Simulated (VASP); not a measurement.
# XPS shifts in TaOs4, part 3 of 4

Which atoms of TaOs4 bind their core electrons more tightly, and does the hole change the order?

VASP 6.6.1, plane waves and PAW; the level of theory is named at each step.

So far. Step 2 (Relaxation): The forces on the free atoms are under 0.05 eV/Å.

### Step 3. Initial state

Level of this step: PBEsol; plane waves and PAW (Os, Ta_pv) (VASP).

The cell without a hole gives, with ICORELEVEL = 1, the Kohn-Sham core levels of the initial state.

INCAR

```
SYSTEM = TaOs4
PREC = Normal
ENCUT = 330
EDIFF = 1E-05
NELM = 120
ISMEAR = 0
SIGMA = 0.1
LREAL = Auto
ALGO = Fast
GGA = PS
NBANDS = 106
LASPH = .TRUE.
LORBIT = 11
LWAVE = .FALSE.
LCHARG = .FALSE.
NCORE = 8
ICORELEVEL = 1
ISIF = 0
LVHAR = .TRUE.
```

POSCAR

```
TaOs4
1.0
    6.6200000000      0.0000000000      0.0000000000
    0.0000000000      6.6200000000      0.0000000000
    0.0000000000      0.0000000000     20.6200000000
Os Ta
16 4
Direct
    0.0000000000      0.0000000000      0.6245954728
    0.5000000000      0.0000000000      0.6245954728
    0.0000000000      0.5000000000      0.6245954728
    0.5000000000      0.5000000000      0.6245954728
    0.2500000000      0.2500000000      0.5758664011
    0.7500000000      0.2500000000      0.5758664011
    0.2500000000      0.7500000000      0.5758664011
    0.7500000000      0.7500000000      0.5758664011
    0.2500000000      0.2500000000      0.4241335989
    0.7500000000      0.2500000000      0.4241335989
    0.2500000000      0.7500000000      0.4241335989
    0.7500000000      0.7500000000      0.4241335989
    0.0000000000      0.0000000000      0.3754045272
    0.5000000000      0.0000000000      0.3754045272
    0.0000000000      0.5000000000      0.3754045272
    0.5000000000      0.5000000000      0.3754045272
    0.0000000000      0.0000000000      0.5000000000
    0.5000000000      0.0000000000      0.5000000000
    0.0000000000      0.5000000000      0.5000000000
    0.5000000000      0.5000000000      0.5000000000
```

KPOINTS

```
Automatic mesh
0
Gamma
3 3 1
0 0 0
```

The projector-augmented-wave data sets are Os and Ta_pv (PBE family, release 64).

Launch:

```sh
> mpirun -np 8 vasp_std
```

The program printed:

```text
[banner, memory and clock lines left out]
running    8 mpi-ranks, on    1 nodes
 distrk:  each k-point on    8 cores,    1 groups
 distr:  one band on    8 cores,    1 groups

 POSCAR found type information on POSCAR OsTa
 POSCAR found :  2 types and      20 ions
 [... a notice as in an earlier step ...]

 [... a notice as in an earlier step ...]

 LDA part: xc-table for (Slater+PW92), standard interpolation
 POSCAR, INCAR and KPOINTS ok, starting setup
 FFT: planning ... GRIDC
 FFT: planning ... GRID_SOFT
 FFT: planning ... GRID
 WAVECAR not read
 entering main loop
       N       E                     dE             d eps       ncg     rms          rms(c)
DAV:   1     0.971850135946E+03    0.97185E+03   -0.62550E+04   732   0.959E+02
DAV:   2    -0.119308407276E+03   -0.10912E+04   -0.10323E+04   776   0.330E+02
DAV:   3    -0.228000764320E+03   -0.10869E+03   -0.10246E+03   792   0.944E+01
DAV:   4    -0.236966327450E+03   -0.89656E+01   -0.86553E+01  1032   0.217E+01
DAV:   5    -0.237302446655E+03   -0.33612E+00   -0.33015E+00   944   0.391E+00    0.659E+01
RMM:   6    -0.228793839548E+03    0.85086E+01   -0.60242E+01   779   0.170E+01    0.279E+01
RMM:   7    -0.236432019767E+03   -0.76382E+01   -0.73069E+01   865   0.228E+01    0.282E+01
RMM:   8    -0.221527337396E+03    0.14905E+02   -0.21712E+01   671   0.151E+01    0.569E+00
RMM:   9    -0.222315966442E+03   -0.78863E+00   -0.10837E+01   858   0.643E+00    0.294E+00
RMM:  10    -0.222324186799E+03   -0.82204E-02   -0.14902E+00   919   0.257E+00    0.250E+00
RMM:  11    -0.222248052361E+03    0.76134E-01   -0.21734E-01   888   0.966E-01    0.187E+00
RMM:  12    -0.222258886938E+03   -0.10835E-01   -0.60952E-01   966   0.144E+00    0.127E+00
RMM:  13    -0.222232518439E+03    0.26368E-01   -0.45195E-02   803   0.583E-01    0.720E-01
RMM:  14    -0.222224867949E+03    0.76505E-02   -0.24792E-02   886   0.273E-01    0.546E-01
RMM:  15    -0.222220848604E+03    0.40193E-02   -0.19572E-02   923   0.236E-01    0.181E-01
RMM:  16    -0.222221670022E+03   -0.82142E-03   -0.12597E-02   989   0.144E-01    0.143E-01
RMM:  17    -0.222221994830E+03   -0.32481E-03   -0.20379E-03   855   0.924E-02    0.920E-02
RMM:  18    -0.222222275715E+03   -0.28088E-03   -0.14460E-03   939   0.492E-02    0.361E-02
RMM:  19    -0.222222329294E+03   -0.53580E-04   -0.54516E-04   763   0.241E-02    0.313E-02
RMM:  20    -0.222222443437E+03   -0.11414E-03   -0.35936E-04   768   0.226E-02    0.978E-03
RMM:  21    -0.222222533042E+03   -0.89606E-04   -0.20660E-04   634   0.153E-02    0.101E-02
RMM:  22    -0.222222560066E+03   -0.27024E-04   -0.80433E-05   569   0.952E-03    0.863E-03
RMM:  23    -0.222222592293E+03   -0.32227E-04   -0.44115E-05   514   0.744E-03    0.687E-03
RMM:  24    -0.222222614996E+03   -0.22703E-04   -0.29249E-05   522   0.570E-03    0.274E-03
RMM:  25    -0.222222625172E+03   -0.10176E-04   -0.12104E-05   401   0.429E-03    0.292E-03
RMM:  26    -0.222222635982E+03   -0.10809E-04   -0.73821E-06   377   0.361E-03    0.208E-03
RMM:  27    -0.222222645627E+03   -0.96453E-05   -0.53063E-06   424   0.383E-03
   1 F= -.22222265E+03 E0= -.22217369E+03  d E =-.979067E-01
```

The job ended after 34 s (8 MPI ranks of Intel Xeon Platinum 8259CL at 2.50GHz (Skylake/Cascade Lake), shared host; peak memory 1.1 GiB).

OUTCAR, selected parts (step 3):

```text
The static configuration has the point symmetry D_4h.

 Found      3 irreducible k-points:

   NELECT =     172.0000    total number of electrons

 the core state eigenenergies are
   1-  1s -73842.1054  2s -12854.6295  2p -11189.7367  3s  -2987.9793  3p  -2499.3616
       3d  -1954.4470  4s   -626.8588  4p   -466.6447  4d   -267.9738  4f    -47.2309
       5s    -86.5971  5p    -45.9625
   2-  1s -73842.1054  2s -12854.6295  2p -11189.7367  3s  -2987.9793  3p  -2499.3616
       3d  -1954.4470  4s   -626.8588  4p   -466.6447  4d   -267.9738  4f    -47.2309
       5s    -86.5971  5p    -45.9625
   3-  1s -73842.1054  2s -12854.6295  2p -11189.7367  3s  -2987.9793  3p  -2499.3616
       3d  -1954.4470  4s   -626.8588  4p   -466.6447  4d   -267.9738  4f    -47.2309
       5s    -86.5971  5p    -45.9625
   4-  1s -73842.1054  2s -12854.6295  2p -11189.7367  3s  -2987.9793  3p  -2499.3616
       3d  -1954.4470  4s   -626.8588  4p   -466.6447  4d   -267.9738  4f    -47.2309
       5s    -86.5971  5p    -45.9625
   5-  1s -73842.5516  2s -12855.1121  2p -11190.2177  3s  -2988.4451  3p  -2499.8271
       3d  -1954.9176  4s   -627.2985  4p   -467.0820  4d   -268.4098  4f    -47.6606
       5s    -86.9793  5p    -46.3146
   6-  1s -73842.5516  2s -12855.1121  2p -11190.2177  3s  -2988.4451  3p  -2499.8271
       3d  -1954.9176  4s   -627.2985  4p   -467.0820  4d   -268.4098  4f    -47.6606
       5s    -86.9793  5p    -46.3146
   7-  1s -73842.5516  2s -12855.1121  2p -11190.2177  3s  -2988.4451  3p  -2499.8271
       3d  -1954.9176  4s   -627.2985  4p   -467.0820  4d   -268.4098  4f    -47.6606
       5s    -86.9793  5p    -46.3146
   8-  1s -73842.5516  2s -12855.1121  2p -11190.2177  3s  -2988.4451  3p  -2499.8271
       3d  -1954.9176  4s   -627.2985  4p   -467.0820  4d   -268.4098  4f    -47.6606
       5s    -86.9793  5p    -46.3146
   9-  1s -73842.5516  2s -12855.1121  2p -11190.2177  3s  -2988.4451  3p  -2499.8271
       3d  -1954.9176  4s   -627.2985  4p   -467.0820  4d   -268.4098  4f    -47.6606
       5s    -86.9793  5p    -46.3146
  10-  1s -73842.5516  2s -12855.1121  2p -11190.2177  3s  -2988.4451  3p  -2499.8271
       3d  -1954.9176  4s   -627.2985  4p   -467.0820  4d   -268.4098  4f    -47.6606
       5s    -86.9793  5p    -46.3146
  11-  1s -73842.5516  2s -12855.1121  2p -11190.2177  3s  -2988.4451  3p  -2499.8271
       3d  -1954.9176  4s   -627.2985  4p   -467.0820  4d   -268.4098  4f    -47.6606
       5s    -86.9793  5p    -46.3146
  12-  1s -73842.5516  2s -12855.1121  2p -11190.2177  3s  -2988.4451  3p  -2499.8271
       3d  -1954.9176  4s   -627.2985  4p   -467.0820  4d   -268.4098  4f    -47.6606
       5s    -86.9793  5p    -46.3146
  13-  1s -73842.1054  2s -12854.6295  2p -11189.7367  3s  -2987.9793  3p  -2499.3616
       3d  -1954.4470  4s   -626.8588  4p   -466.6447  4d   -267.9738  4f    -47.2309
       5s    -86.5971  5p    -45.9625
[...]
3d  -1723.6977  4s   -535.9857  4p   -396.3037  4d   -217.6955  4f    -20.3350
       5s    -68.5439

 E-fermi :  -0.4802

 k-point     1 :       0.0000    0.0000    0.0000
  band No.  band energies     occupation
    ...
     82      -0.7786      1.99998
     83      -0.7123      1.99897
     84      -0.7060      1.99859
     85      -0.7060      1.99859
     86      -0.4389      0.55878
     87      -0.3262      0.02938
     88      -0.3136      0.01849
     89      -0.2946      0.00868
     90      -0.2946      0.00868
     91      -0.0993      0.00000
    ...

 k-point     2 :       0.3333    0.0000    0.0000
  band No.  band energies     occupation
    ...
     83      -0.8307      2.00000
     84      -0.8016      1.99999
     85      -0.6898      1.99696
     86      -0.4807      1.00581
     87      -0.4762      0.95479
     88      -0.4128      0.34013
     89      -0.3888      0.19632
     90      -0.3276      0.03089
     91      -0.1434      0.00000
     92      -0.1377      0.00000
    ...

 POSITION                                       TOTAL-FORCE (eV/Angst)
 -----------------------------------------------------------------------------------
      0.00000      0.00000     12.87916        -0.000000      0.000000      0.000672
      3.31000      0.00000     12.87916        -0.000000      0.000000      0.000672
      0.00000      3.31000     12.87916         0.000000     -0.000000      0.000672
      3.31000      3.31000     12.87916         0.000000     -0.000000      0.000672
      1.65500      1.65500     11.87437         0.000000      0.000000      0.007927
      4.96500      1.65500     11.87437         0.000000      0.000000      0.007927
      1.65500      4.96500     11.87437         0.000000     -0.000000      0.007927
      4.96500      4.96500     11.87437         0.000000      0.000000      0.007927
      1.65500      1.65500      8.74563        -0.000000      0.000000     -0.007927
      4.96500      1.65500      8.74563        -0.000000      0.000000     -0.007927
      1.65500      4.96500      8.74563        -0.000000     -0.000000     -0.007927
      4.96500      4.96500      8.74563        -0.000000     -0.000000     -0.007927
      0.00000      0.00000      7.74084         0.000000      0.000000     -0.000672
      3.31000      0.00000      7.74084         0.000000     -0.000000     -0.000672
      0.00000      3.31000      7.74084        -0.000000     -0.000000     -0.000672
      3.31000      3.31000      7.74084        -0.000000     -0.000000     -0.000672
      0.00000      0.00000     10.31000         0.000000      0.000000     -0.000000
      3.31000      0.00000     10.31000         0.000000     -0.000000     -0.000000
      0.00000      3.31000     10.31000        -0.000000     -0.000000     -0.000000
      3.31000      3.31000     10.31000        -0.000000     -0.000000     -0.000000
 -----------------------------------------------------------------------------------
    total drift:                                0.000000      0.000000      0.000000

  FREE ENERGIE OF THE ION-ELECTRON SYSTEM (eV)
  ---------------------------------------------------
  free  energy   TOTEN  =      -222.2226456269 eV

  energy  without entropy=     -222.1247389112  energy(sigma->0) =     -222.17369227

 total charge
# of ion       s       p       d       tot
------------------------------------------
    1        0.691   0.455   6.085   7.232
    2        0.691   0.455   6.085   7.232
    3        0.691   0.455   6.085   7.232
    4        0.691   0.455   6.085   7.232
    5        0.691   0.661   6.054   7.405
    6        0.691   0.661   6.054   7.405
    7        0.691   0.661   6.054   7.405
    8        0.691   0.661   6.054   7.405
    9        0.691   0.661   6.054   7.405
   10        0.691   0.661   6.054   7.405
   11        0.691   0.661   6.054   7.405
   12        0.691   0.661   6.054   7.405
   13        0.691   0.455   6.085   7.232
   14        0.691   0.455   6.085   7.232
   15        0.691   0.455   6.085   7.232
   16        0.691   0.455   6.085   7.232
   17        0.368   6.229   2.337   8.934
   18        0.368   6.229   2.337   8.934
   19        0.368   6.229   2.337   8.934
   20        0.368   6.229   2.337   8.934
--------------------------------------------------
tot         12.527  33.845 106.462 152.834

[... 7 parts as in an earlier step ...]

[... 2 further parts left out ...]
```

These are scalar-relativistic Kohn-Sham levels of the ground state, with no core hole, so they are not binding energies.

Numbers from this step:

| Quantity | Value |
| --- | --- |
| Fermi energy | -0.4802 eV |

The two shallowest core shells; atoms whose shallowest level rounds to another's at 0.01 eV are left out. Core levels, by row:

```csv
atom,shell,level below the Fermi level (eV)
Os1,4f,46.75
Os1,5p,45.48
Os5,4f,47.18
Os5,5p,45.83
Ta17,5s,68.06
Ta17,4f,19.85
```

(Continued in part 4 of 4.)

[Lines on the potential files, build, host, timing and source positions are cut from VASP's logs without a mark.]

[Logs are printed without paths, hosts, clocks, repeated set-up lines and the standing remarks that a program may print on its own settings, such as how far it seeks lower states.]

[Hosts, paths, dates, database ids (printed as entryN), source tags and the programs' standing remarks are cut or masked in the printed files.]
